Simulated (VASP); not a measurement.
Energy against volume of EuS (rock salt). Computed with rev-vdW-DF2, VASP's PBE PAW potentials (set 64) (plane waves; VASP). Numerical set-up: 520 eV cut-off, 8×8×8 Γ-centred mesh, Gaussian smearing of 0.050 eV, potentials Eu_2 S.

The 4f electrons are frozen in the core of the lanthanide potential, so 4f levels, which can set the real gap, and their magnetism are missing.

```
V (Å³/atom)  E (eV/atom)
-----------  -----------
23.217          -3.65316
23.958          -3.66817
24.699          -3.67290
25.439          -3.66890
```

**Question.** Fit these four points and predict the energy of the run at 26.180 Å³/atom.

**Answer.** A cubic in V^(−2/3), the third-order Birch-Murnaghan form, passes through the four points with V0 = 24.71 Å³/atom and B0 = 63 GPa, and gives -3.6575 eV/atom there. The run gave -3.6575 eV/atom, -0.0 meV/atom from the fit; all five points give B0 = 63 GPa.

The compound is EuS in the rock salt structure. It was relaxed first, which changed the volume by -7 %.
